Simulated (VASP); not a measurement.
# InBiF2 in VASP: further runs

Runs on InBiF2. Level: PBE+D3(BJ). Tasks: single point.

Everything below comes from runs of VASP 6.6.1. Logs are shortened: lines on timing, memory, paths and dates and some standing lists are left out, and cuts for length are marked.

**1. The slab as given**

The cell holds a slab with vacuum, 4 atoms: a = 4.985 Å, b = 4.985 Å, c = 33.813 Å, α = 90.00°, β = 90.00°, γ = 120.00°.

The cell was built by a generator and needn't be a form met in nature.

**2. Single point, PBE+D3(BJ)**

The input, INCAR:

```
SYSTEM = InBiF2
PREC = Accurate ; ENCUT = 520
EDIFF = 1E-7 ; ISMEAR = 0
SIGMA = 0.1 ; LREAL = .FALSE.
LASPH = .TRUE. ; NELM = 100
ALGO = Fast ; ISIF = 2
LWAVE = .FALSE. ; LCHARG = .TRUE.
LDIPOL = .TRUE. ; IDIPOL = 3
DIPOL = 0.5 0.5 0.473 ; GGA = PE
IVDW = 12 ; LELF = .TRUE.
LVHAR = .TRUE. ; LVACPOTAV = .TRUE.
NBANDS = 29
```

The input, KPOINTS:

```
regular mesh
0
G
  9 9 1
  0 0 0
```

The input, POSCAR:

```
InBiF2
1.0
    4.9850000000      0.0000000000      0.0000000000
   -2.4925000000      4.3171366379      0.0000000000
    0.0000000000      0.0000000000     33.8133333376
In Bi F
1 1 2
Direct
    0.3333333333      0.6666666667      0.4809195722
    0.6666666667      0.3333333333      0.4654325079
    0.3333333333      0.6666666667      0.5439311672
    0.6666666667      0.3333333333      0.4007923659
```

Potentials or basis: VASP PAW PBE potentials, release 64 (In_d, Bi_d, F).

Command:

```
$ cat potpaw_PBE.64/In_d/POTCAR potpaw_PBE.64/Bi_d/POTCAR potpaw_PBE.64/F/POTCAR > POTCAR
$ mpirun -np 1 vasp_std > vasp.out
```

OUTCAR:

```text
SYSTEM = InBiF2
   PREC = Accurate
   ENCUT = 520
   EDIFF = 1E-7
   ISMEAR = 0
   LREAL = .FALSE.
   LASPH = .TRUE.
   NELM = 100
   ISIF = 2
   GGA = PE
   IVDW = 12
 IVDW          = 12

 ion  position               nearest neighbor table
   1  0.333  0.667  0.481-   3 2.13   2 2.93   2 2.93   2 2.93
   2  0.667  0.333  0.465-   4 2.19   1 2.93   1 2.93   1 2.93
   3  0.333  0.667  0.544-   1 2.13
   4  0.667  0.333  0.401-   2 2.19

  LATTYP: Found a hexagonal cell.
 ALAT       =     4.9850000000
 C/A-ratio  =     6.7830157147

  Lattice vectors:

 A1 = (   4.9850000000,   0.0000000000,   0.0000000000)
 A2 = (  -2.4925000000,   4.3171366379,   0.0000000000)
 A3 = (   0.0000000000,   0.0000000000,  33.8133333376)

Analysis of symmetry for initial positions (statically):
=====================================================================
 Subroutine PRICEL returns:
 Original cell was already a primitive cell.

 Routine SETGRP: Setting up the symmetry group for a
 hexagonal supercell.

 Subroutine GETGRP returns: Found  6 space group operations
 (whereof  6 operations were pure point group operations)
 out of a pool of 24 trial point group operations.

The static configuration has the point symmetry C_3v.

Analysis of symmetry for dynamics (positions and initial velocities):
=====================================================================
 Subroutine PRICEL returns:
 Original cell was already a primitive cell.

 Routine SETGRP: Setting up the symmetry group for a
 hexagonal supercell.

 Subroutine GETGRP returns: Found  6 space group operations
 (whereof  6 operations were pure point group operations)
 out of a pool of 24 trial point group operations.

The dynamic configuration has the point symmetry C_3v.

 Subroutine INISYM returns: Found  6 space group operations
 (whereof  6 operations are pure point group operations),
 and found     1 'primitive' translations

----------------------------------------------------------------------------------------

                                     Primitive cell

  volume of cell :     727.6942

  direct lattice vectors                    reciprocal lattice vectors
     4.985000000  0.000000000  0.000000000     0.200601805  0.115817506  0.000000000
    -2.492500000  4.317136638  0.000000000     0.000000000  0.231635013  0.000000000
     0.000000000  0.000000000 33.813333338     0.000000000  0.000000000  0.029574132

  length of vectors
     4.985000000  4.985000000 33.813333338     0.231635013  0.231635013  0.029574132

  position of ions in fractional coordinates (direct lattice)
     0.333333333  0.666666667  0.480919572
     0.666666667  0.333333333  0.465432508
     0.333333333  0.666666667  0.543931167
     0.666666667  0.333333333  0.400792366

  ion indices of the primitive-cell ions
   primitive index   ion index
                 1           1
                 2           2
                 3           3
                 4           4

----------------------------------------------------------------------------------------

 KPOINTS: regular mesh

Automatic generation of k-mesh.
 Grid dimensions read from file:
 generate k-points for:    9    9    1

 Generating k-lattice:

  Cartesian coordinates                     Fractional coordinates (reciprocal lattice)
     0.022289089  0.012868612  0.000000000     0.111111111  0.000000000  0.000000000
     0.000000000  0.025737224  0.000000000     0.000000000  0.111111111  0.000000000
     0.000000000  0.000000000  0.029574132     0.000000000  0.000000000  1.000000000

  Length of vectors
     0.025737224  0.025737224  0.029574132

  Shift w.r.t. Gamma in fractional coordinates (k-lattice)
     0.000000000  0.000000000  0.000000000

 Subroutine IBZKPT returns following result:
 ===========================================

 Found     12 irreducible k-points:

 Following reciprocal coordinates:
            Coordinates               Weight
  0.000000  0.000000  0.000000      1.000000
  0.111111 -0.000000  0.000000      6.000000
  0.222222  0.000000  0.000000      6.000000
  0.333333  0.000000  0.000000      6.000000
  0.444444  0.000000  0.000000      6.000000
  0.111111  0.111111  0.000000      6.000000
  0.222222  0.111111  0.000000     12.000000
  0.333333  0.111111  0.000000     12.000000
  0.444444  0.111111  0.000000      6.000000
  0.222222  0.222222  0.000000      6.000000
  0.333333  0.222222  0.000000     12.000000
  0.333333  0.333333  0.000000      2.000000
   k-points           NKPTS =     12   k-points in BZ     NKDIM =     12   number of bands    NBANDS=     29
   number of dos      NEDOS =    301   number of ions     NIONS =      4
   total plane-waves  NPLWV = 403200
   dimension x,y,z NGX =    40 NGY =   40 NGZ =  252
   dimension x,y,z NGXF=    80 NGYF=   80 NGZF=  504
   ions per type =               1   1   2
   NGX,Y,Z   is equivalent  to a cutoff of  13.34, 13.34, 12.39 a.u.
   NGXF,Y,Z  is equivalent  to a cutoff of  26.68, 26.68, 24.78 a.u.
 SYSTEM =  InBiF2
   PREC   = accura    normal or accurate (medium, high low for compatibility)
   ISTART =      0    job   : 0-new  1-cont  2-samecut
   ICHARG =      2    charge: 1-file 2-atom 10-const
   ISPIN  =      1    spin polarized calculation?
   LNONCOLLINEAR =      F non collinear calculations
   LSORBIT =      F    spin-orbit coupling
   LASPH  =      T    aspherical Exc in radial PAW
   ENCUT  =  520.0 eV  38.22 Ry    6.18 a.u.   9.27  9.27 62.87*2*pi/ulx,y,z
   NELM   =    100;   NELMIN=  2; NELMDL= -5     # of ELM steps
   EDIFF  = 0.1E-06   stopping-criterion for ELM
   LREAL  =      F    real-space projection
   EDIFFG = 0.1E-05   stopping-criterion for IOM
   NSW    =      0    number of steps for IOM
   IBRION =     -1    ionic relax: 0-MD 1-quasi-New 2-CG
   NFREE  =      0    steps in history (QN), initial steepest desc. (CG)
   ISIF   =      2    stress and relaxation
   ISYM   =      2    0-nonsym 1-usesym 2-fastsym
   POTIM  = 0.5000    time-step for ionic-motion
   TEBEG  =    0.0;   TEEND  =   0.0 temperature during run
   PSTRESS=    0.0 pullay stress
   NELECT =      42.0000    total number of electrons
   NUPDOWN=      -1.0000    fix difference up-down
   EMIN   =  10.00;   EMAX   =-10.00  energy-range for DOS
   EFERMI =   0.00;   METHOD = LEGACY
   ISMEAR =     0;   SIGMA  =   0.10  broadening in eV -4-tet -1-fermi 0-gaus
   EFERMI_NEDOS =   21; number of points for ismear=-14 and -15
   IALGO  =     68    algorithm
   IMIX   =      4    mixing-type and parameters
     AMIX     =   0.40;   BMIX     =  1.00
     AMIX_MAG =   1.60;   BMIX_MAG =  1.00
  volume/ion in A,a.u.               =     181.92      1227.68
  Fermi-wavevector in a.u.,A,eV,Ry     =   0.632667  1.195567  5.445965  0.400267
  Thomas-Fermi vector in A             =   1.696061
   LORBIT       =      0    0 simple, 1 ext, 2 COOP (PROOUT), +10 PAW based schemes
   GGA     = PE    functional components
   LHFCALC =     F    Hartree Fock is set to
   AEXX    =    0.0000 exact exchange contribution
   IVDW    =    12    specifies the selected vdW correction
   LEPSILON=     F    determine dielectric tensor
   LRPA    =     F    only Hartree local field effects (RPA)
 non-spin polarized calculation
 RMM-DIIS sequential band-by-band and
 Gauss-broadening in eV      SIGMA  =   0.10
  energy-cutoff  :      520.00
  volume of cell :      727.69
 maximum number of plane-waves:     19661
 NGX is ok and might be reduce to    40
   NGX = 19   NGY = 19   NGZ =125

 dipolmoment           0.000000      0.000000     -0.000000 electrons x Angstroem

 number of electron      41.9999976 magnetization

 dipolmoment           0.000000      0.000000      0.067212 electrons x Angstroem

 Free energy of the ion-electron system (eV)
  ---------------------------------------------------
  ext. energy  EPLUGINS =         0.00000000
  ---------------------------------------------------
  free energy    TOTEN  =       -14.53777387 eV

  energy without entropy =      -14.53573257  energy(sigma->0) =      -14.53675322

 E-fermi :  -6.4635     XC(G=0):  -1.5245

 val. band max:       -6.4787216343   @ k =   0.0000   0.0000   0.0000
 cond. band min:      -5.7027036664   @ k =   0.1111  -0.0000   0.0000
 fundamental gap:      0.7760179679
 Fermi energy:        -6.4635330113

 k-point     1 :       0.0000    0.0000    0.0000
  band No.  band energies     occupation
      1     -29.3964      2.00000
      2     -29.0771      2.00000
      3     -29.0771      2.00000
      4     -29.0068      2.00000
      5     -29.0068      2.00000
      6     -27.4568      2.00000
[... 21 lines left out ...]
     28       1.2973      0.00000
     29       1.8178      0.00000

 k-point     2 :       0.1111   -0.0000    0.0000
  band No.  band energies     occupation
      1     -29.3962      2.00000
      2     -29.0772      2.00000
      3     -29.0771      2.00000
      4     -29.0071      2.00000
      5     -29.0067      2.00000
      6     -27.4565      2.00000
[... 21 lines left out ...]
     28       1.3649      0.00000
     29       1.9095      0.00000

 k-point     3 :       0.2222    0.0000    0.0000
  band No.  band energies     occupation
      1     -29.3959      2.00000
      2     -29.0775      2.00000
      3     -29.0771      2.00000
      4     -29.0078      2.00000
      5     -29.0063      2.00000
      6     -27.4558      2.00000
[... 21 lines left out ...]
     28       1.4237      0.00000
     29       1.7479      0.00000

 k-point     4 :       0.3333    0.0000    0.0000
  band No.  band energies     occupation
      1     -29.3955      2.00000
      2     -29.0779      2.00000
      3     -29.0772      2.00000
      4     -29.0087      2.00000
      5     -29.0060      2.00000
      6     -27.4551      2.00000
[... 213 lines left out ...]
     28       2.1362      0.00000
     29       2.5343      0.00000

 k-point    11 :       0.3333    0.2222    0.0000
  band No.  band energies     occupation
      1     -29.3951      2.00000
      2     -29.0780      2.00000
      3     -29.0774      2.00000
      4     -29.0088      2.00000
      5     -29.0064      2.00000
      6     -27.4543      2.00000
[... 21 lines left out ...]
     28       2.1364      0.00000
     29       2.8439      0.00000

 k-point    12 :       0.3333    0.3333    0.0000
  band No.  band energies     occupation
      1     -29.3950      2.00000
      2     -29.0780      2.00000
      3     -29.0775      2.00000
      4     -29.0086      2.00000
      5     -29.0066      2.00000
      6     -27.4541      2.00000
[... 21 lines left out ...]
     28       2.6730      0.00000
     29       2.7594      0.00000

------------------------ aborting loop because EDIFF is reached ----------------------------------------

 vacuum level on the upper side and lower side of the slab       (xc-potential included)         0.109        -0.252

 Edisp (eV)   -0.33936

 E8    (eV) :    -0.1643

  FORCE on cell =-STRESS in cart. coord.  units (eV):
  Direction    XX          YY          ZZ          XY          YZ          ZX
  --------------------------------------------------------------------------------------
  -------------------------------------------------------------------------------------
  Total       1.13027     1.13027    -7.89905    -0.00000     0.00000    -0.00000
  in kB       2.48854     2.48854   -17.39149    -0.00000     0.00000    -0.00000
  external pressure =       -4.14 kB  Pullay stress =        0.00 kB

 VOLUME and BASIS-vectors are now :
 -----------------------------------------------------------------------------
  energy-cutoff  :      520.00
  volume of cell :      727.69
      direct lattice vectors                 reciprocal lattice vectors
     4.985000000  0.000000000  0.000000000     0.200601805  0.115817506  0.000000000
    -2.492500000  4.317136638  0.000000000     0.000000000  0.231635013  0.000000000
     0.000000000  0.000000000 33.813333338     0.000000000  0.000000000  0.029574132

 POSITION                                       TOTAL-FORCE (eV/Angst)
 -----------------------------------------------------------------------------------
     -0.00000      2.87809     16.26149         0.000000     -0.000000      1.591349
      2.49250      1.43905     15.73782         0.000000     -0.000000     -1.699577
     -0.00000      2.87809     18.39213         0.000000     -0.000000     -1.733508
      2.49250      1.43905     13.55213        -0.000000      0.000000      1.841736
 -----------------------------------------------------------------------------------
    total drift:                               -0.000000      0.000000      0.001577

  FREE ENERGIE OF THE ION-ELECTRON SYSTEM (eV)
  ---------------------------------------------------
  free  energy   TOTEN  =       -14.8771358390 eV

  energy  without entropy=      -14.8750945413  energy(sigma->0) =      -14.87611519

 vacuum level on the upper side and lower side of the slab         1.777         1.212
```

Run time: 14 min. Hardware: 1 thread of Intel Xeon Platinum 8488C (Sapphire Rapids), shared host; peak memory 0.95 GiB.

Results:

| Quantity | Value |
| --- | --- |
| Free energy | -14.8771 eV |
| Largest force | 1.842 eV/Å |
| Band gap on the k mesh | none (metal or under the smearing width) |
| Dispersion energy per atom | -0.085 eV |
| Work function of the upper face | 8.24 eV |
| Work function of the lower face | 7.68 eV |

Forces on the atoms (eV/Å):
```
In   0.000  0.000  1.591
Bi   0.000  0.000 -1.700
F    0.000  0.000 -1.734
F    0.000  0.000  1.842
```

Caveat: spin-orbit coupling is left out, which moves the levels of the heavy elements.

[end of part 1 of 2]
